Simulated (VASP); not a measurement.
# NaF (I4/mmm) in VASP: single point with PBEsol

Aim: the single point of NaF with PBEsol.

All numbers are computed with VASP 6.6.1; they aren't measurements. Logs are shortened: lines on timing, memory, paths and dates and some standing lists are left out, and cuts for length are marked.

**1. The cell of the first run**

It takes space group I4/mmm (No. 139, tetragonal). Conventional cell: a = 3.373 Å, b = 3.373 Å, c = 4.572 Å, α = 90.00°, β = 90.00°, γ = 90.00°. Within 3.0 Å of F (site symmetry 4/mmm) lie 6 Na at 2.29 to 2.39 Å. Na (site symmetry 4/mmm) has 6 F at 2.29 to 2.39 Å within 3.0 Å.

**2. Single point, PBEsol**

INCAR reads:

```
SYSTEM = NaF
PREC = Accurate ; ENCUT = 520
EDIFF = 1E-6 ; ISMEAR = 0
SIGMA = 0.01 ; LREAL = .False.
LASPH = .True. ; NELM = 100
ALGO = Normal ; ISIF = 2
LWAVE = .False. ; LCHARG = .True.
GGA = PS ; LELF = .True.
LVHAR = .True. ; NBANDS = 22
```

KPOINTS reads:

```
Automatic mesh
0
Gamma
  8 8 6
  0 0 0
```

POSCAR reads:

```
NaF
1.0
    3.3730000000      0.0000000000      0.0000000000
    0.0000000000      3.3730000000      0.0000000000
    0.0000000000      0.0000000000      4.5718934178
F Na
2 2
Direct
    0.0000000000      0.0000000000      0.0000000000
    0.5000000000      0.5000000000      0.5000000000
    0.5000000000      0.5000000000      0.0000000000
    0.0000000000      0.0000000000      0.5000000000
```

Potentials or basis: VASP PAW PBE potentials, release 64 (F, Na_pv).

The run is started by

```bash
$ cat potpaw_PBE.64/F/POTCAR potpaw_PBE.64/Na_pv/POTCAR > POTCAR
$ mpirun -np 1 vasp_std > vasp.out
```

OUTCAR:

```text
SYSTEM = NaF
   PREC = Accurate
   ENCUT = 520
   EDIFF = 1E-6
   ISMEAR = 0
   LREAL = .False.
   LASPH = .True.
   NELM = 100
   ISIF = 2
   GGA = PS

 ion  position               nearest neighbor table
   1  0.000  0.000  0.000-   4 2.29   4 2.29
   2  0.500  0.500  0.500-   3 2.29   3 2.29
   3  0.500  0.500  0.000-   2 2.29   2 2.29
   4  0.000  0.000  0.500-   1 2.29   1 2.29

  LATTYP: Found a simple tetragonal cell.
 ALAT       =     3.3730000000
 C/A-ratio  =     1.3554383095

  Lattice vectors:

 A1 = (   3.3730000000,   0.0000000000,   0.0000000000)
 A2 = (   0.0000000000,   3.3730000000,   0.0000000000)
 A3 = (   0.0000000000,   0.0000000000,   4.5718934178)

Analysis of symmetry for initial positions (statically):
=====================================================================
 Subroutine PRICEL returns following result:

  LATTYP: Found a body centered tetragonal cell.
 ALAT       =     3.3730000000
 C/A-ratio  =     1.3554383095

  Lattice vectors:

 A1 = (  -1.6865000000,  -1.6865000000,  -2.2859467089)
 A2 = (   1.6865000000,   1.6865000000,  -2.2859467089)
 A3 = (   1.6865000000,  -1.6865000000,   2.2859467089)

   2 primitive cells build up your supercell.

 Routine SETGRP: Setting up the symmetry group for a
 simple tetragonal supercell.

 Subroutine GETGRP returns: Found 16 space group operations
 (whereof 16 operations were pure point group operations)
 out of a pool of 16 trial point group operations.

The static configuration has the point symmetry D_4h.

Analysis of symmetry for dynamics (positions and initial velocities):
=====================================================================
 Subroutine PRICEL returns following result:

  LATTYP: Found a body centered tetragonal cell.
 ALAT       =     3.3730000000
 C/A-ratio  =     1.3554383095

  Lattice vectors:

 A1 = (  -1.6865000000,  -1.6865000000,  -2.2859467089)
 A2 = (   1.6865000000,   1.6865000000,  -2.2859467089)
 A3 = (   1.6865000000,  -1.6865000000,   2.2859467089)

   2 primitive cells build up your supercell.

 Routine SETGRP: Setting up the symmetry group for a
 simple tetragonal supercell.

 Subroutine GETGRP returns: Found 16 space group operations
 (whereof 16 operations were pure point group operations)
 out of a pool of 16 trial point group operations.

The dynamic configuration has the point symmetry D_4h.

 Subroutine INISYM returns: Found 16 space group operations
 (whereof 16 operations are pure point group operations),
 and found     2 'primitive' translations

----------------------------------------------------------------------------------------

                                     Primitive cell

  volume of cell :      26.0075

  direct lattice vectors                    reciprocal lattice vectors
    -1.686500000 -1.686500000 -2.285946709     0.000000000 -0.296471983 -0.218727759
     1.686500000  1.686500000 -2.285946709     0.296471983  0.000000000 -0.218727759
     1.686500000 -1.686500000  2.285946709     0.296471983 -0.296471983  0.000000000

  length of vectors
     3.303652048  3.303652048  3.303652048     0.368425663  0.368425663  0.419274700

  position of ions in fractional coordinates (direct lattice)
     0.000000000  0.000000000  0.000000000
     0.500000000  0.500000000  0.000000000

  ion indices of the primitive-cell ions
   primitive index   ion index
                 1           1
                 2           4

----------------------------------------------------------------------------------------

 KPOINTS: Automatic mesh

Automatic generation of k-mesh.
 Grid dimensions read from file:
 generate k-points for:    8    8    6

 Generating k-lattice:

  Cartesian coordinates                     Fractional coordinates (reciprocal lattice)
     0.037058998  0.000000000  0.000000000     0.125000000  0.000000000  0.000000000
     0.000000000  0.037058998  0.000000000     0.000000000  0.125000000  0.000000000
     0.000000000  0.000000000  0.036454626     0.000000000  0.000000000  0.166666667

  Length of vectors
     0.037058998  0.037058998  0.036454626

  Shift w.r.t. Gamma in fractional coordinates (k-lattice)
     0.000000000  0.000000000  0.000000000

 Subroutine IBZKPT returns following result:
 ===========================================

 Found     60 irreducible k-points:

 Following reciprocal coordinates:
            Coordinates               Weight
  0.000000  0.000000  0.000000      1.000000
  0.125000  0.000000  0.000000      4.000000
  0.250000  0.000000  0.000000      4.000000
  0.375000  0.000000  0.000000      4.000000
  0.500000  0.000000  0.000000      2.000000
  0.125000  0.125000  0.000000      4.000000
[... 16 lines left out ...]
  0.375000  0.125000  0.166667     16.000000
  0.500000  0.125000  0.166667      8.000000
 [... further k-points ...]
   k-points           NKPTS =     60   k-points in BZ     NKDIM =     60   number of bands    NBANDS=     22
   number of dos      NEDOS =    301   number of ions     NIONS =      4
   total plane-waves  NPLWV =  28224
   dimension x,y,z NGX =    28 NGY =   28 NGZ =   36
   dimension x,y,z NGXF=    56 NGYF=   56 NGZF=   72
   ions per type =               2   2
   NGX,Y,Z   is equivalent  to a cutoff of  13.80, 13.80, 13.09 a.u.
   NGXF,Y,Z  is equivalent  to a cutoff of  27.60, 27.60, 26.18 a.u.
 SYSTEM =  NaF
   PREC   = accura    normal or accurate (medium, high low for compatibility)
   ISTART =      0    job   : 0-new  1-cont  2-samecut
   ICHARG =      2    charge: 1-file 2-atom 10-const
   ISPIN  =      1    spin polarized calculation?
   LNONCOLLINEAR =      F non collinear calculations
   LSORBIT =      F    spin-orbit coupling
   LASPH  =      T    aspherical Exc in radial PAW
   ENCUT  =  520.0 eV  38.22 Ry    6.18 a.u.   6.27  6.27  8.50*2*pi/ulx,y,z
   NELM   =    100;   NELMIN=  2; NELMDL= -5     # of ELM steps
   EDIFF  = 0.1E-05   stopping-criterion for ELM
   LREAL  =      F    real-space projection
   EDIFFG = 0.1E-04   stopping-criterion for IOM
   NSW    =      0    number of steps for IOM
   IBRION =     -1    ionic relax: 0-MD 1-quasi-New 2-CG
   NFREE  =      0    steps in history (QN), initial steepest desc. (CG)
   ISIF   =      2    stress and relaxation
   ISYM   =      2    0-nonsym 1-usesym 2-fastsym
   POTIM  = 0.5000    time-step for ionic-motion
   TEBEG  =    0.0;   TEEND  =   0.0 temperature during run
   PSTRESS=    0.0 pullay stress
   NELECT =      28.0000    total number of electrons
   NUPDOWN=      -1.0000    fix difference up-down
   EMIN   =  10.00;   EMAX   =-10.00  energy-range for DOS
   EFERMI =   0.00;   METHOD = LEGACY
   ISMEAR =     0;   SIGMA  =   0.01  broadening in eV -4-tet -1-fermi 0-gaus
   EFERMI_NEDOS =   21; number of points for ismear=-14 and -15
   IALGO  =     38    algorithm
   IMIX   =      4    mixing-type and parameters
     AMIX     =   0.40;   BMIX     =  1.00
     AMIX_MAG =   1.60;   BMIX_MAG =  1.00
  volume/ion in A,a.u.               =      13.00        87.75
  Fermi-wavevector in a.u.,A,eV,Ry     =   1.331735  2.516615 24.130190  1.773519
  Thomas-Fermi vector in A             =   2.460724
   LORBIT       =      0    0 simple, 1 ext, 2 COOP (PROOUT), +10 PAW based schemes
   GGA     = PS    functional components
   LHFCALC =     F    Hartree Fock is set to
   AEXX    =    0.0000 exact exchange contribution
   IVDW    =     0    specifies the selected vdW correction
   LEPSILON=     F    determine dielectric tensor
   LRPA    =     F    only Hartree local field effects (RPA)
 non-spin polarized calculation
 Gauss-broadening in eV      SIGMA  =   0.01
  energy-cutoff  :      520.00
  volume of cell :       52.02
 maximum number of plane-waves:      1424
 NGX is ok and might be reduce to    28
   NGX = 13   NGY = 13   NGZ = 17

 number of electron      28.0000018 magnetization

 Free energy of the ion-electron system (eV)
  ---------------------------------------------------
  ext. energy  EPLUGINS =         0.00000000
  ---------------------------------------------------
  free energy    TOTEN  =       -17.51171725 eV

  energy without entropy =      -17.51171725  energy(sigma->0) =      -17.51171725

 E-fermi :  -2.2477     XC(G=0):  -9.1110

 val. band max:       -2.3568449692   @ k =   0.0000   0.0000   0.0000
 cond. band min:       3.5762120496   @ k =   0.0000   0.0000   0.0000
 fundamental gap:      5.9330570188
 Fermi energy:        -2.2477269794

 k-point     1 :       0.0000    0.0000    0.0000
  band No.  band energies     occupation
      1     -21.3744      2.00000
      2     -21.3457      2.00000
      3     -21.3156      2.00000
      4     -21.3156      2.00000
      5     -21.2624      2.00000
      6     -21.2624      2.00000
[... 14 lines left out ...]
     21      16.3956      0.00000
     22      16.3957      0.00000

 k-point     2 :       0.1250    0.0000    0.0000
  band No.  band energies     occupation
      1     -21.5145      2.00000
      2     -21.4454      2.00000
      3     -21.3686      2.00000
      4     -21.3120      2.00000
      5     -21.2629      2.00000
      6     -21.2526      2.00000
[... 14 lines left out ...]
     21      16.2979      0.00000
     22      16.3908      0.00000

 k-point     3 :       0.2500    0.0000    0.0000
  band No.  band energies     occupation
      1     -21.6770      2.00000
      2     -21.6170      2.00000
      3     -21.3526      2.00000
      4     -21.3026      2.00000
      5     -21.2650      2.00000
      6     -21.2639      2.00000
[... 14 lines left out ...]
     21      16.2335      0.00000
     22      16.5097      0.00000
[... 476 lines left out ...]
 k-point    23 :       0.3750    0.1250    0.1667
  band No.  band energies     occupation
      1     -21.8069      2.00000
      2     -21.7792      2.00000
      3     -21.3144      2.00000
      4     -21.2940      2.00000
      5     -21.2790      2.00000
      6     -21.2732      2.00000
[... 14 lines left out ...]
     21      15.8150      0.00000
     22      16.7672      0.00000

 k-point    24 :       0.5000    0.1250    0.1667
  band No.  band energies     occupation
      1     -21.8202      2.00000
      2     -21.8202      2.00000
      3     -21.2951      2.00000
      4     -21.2951      2.00000
      5     -21.2823      2.00000
      6     -21.2823      2.00000
[... 14 lines left out ...]
     21      16.2769      0.00000
     22      16.2769      0.00000

 [... further k-points ...]
[... 5 lines left out ...]
  --------------------------------------------------------------------------------------
  -------------------------------------------------------------------------------------
  Total       -0.9510469     -0.9510469     -0.0000649      0.0000000      0.0000000      0.0000000
  in kB      -29.2943407    -29.2943407     -0.0019980      0.0000000      0.0000000      0.0000000
  external PRESSURE =     -19.5302265 kB  Pullay stress =       0.0000000 kB

 VOLUME and BASIS-vectors are now :
 -----------------------------------------------------------------------------
  energy-cutoff  :      520.00
  volume of cell :       52.02
      direct lattice vectors                 reciprocal lattice vectors
     3.373000000  0.000000000  0.000000000     0.296471983  0.000000000  0.000000000
     0.000000000  3.373000000  0.000000000     0.000000000  0.296471983  0.000000000
     0.000000000  0.000000000  4.571893418     0.000000000  0.000000000  0.218727759

 POSITION                                       TOTAL-FORCE (eV/Angst)
 -----------------------------------------------------------------------------------
      0.00000      0.00000      0.00000         0.000000      0.000000     -0.000000
      1.68650      1.68650      2.28595         0.000000     -0.000000      0.000000
      1.68650      1.68650      0.00000        -0.000000     -0.000000     -0.000000
      0.00000      0.00000      2.28595         0.000000      0.000000     -0.000000
 -----------------------------------------------------------------------------------
    total drift:                                0.000000      0.000000      0.000000

  FREE ENERGIE OF THE ION-ELECTRON SYSTEM (eV)
  ---------------------------------------------------
  free  energy   TOTEN  =       -17.5117172486 eV

  energy  without entropy=      -17.5117172486  energy(sigma->0) =      -17.51171725
```

Run time: 31 s. Hardware: 1 thread of Intel Xeon Platinum 8559C (Emerald Rapids), shared host; peak memory 0.19 GiB.

What came out:

- Free energy: -17.5117 eV
- Pressure: -2.0 GPa
- Band gap on the k mesh: 5.93 eV

Caveat: the PAW data sets were made with another functional, which shifts forces and pressure a little. A k mesh can miss the band edges.
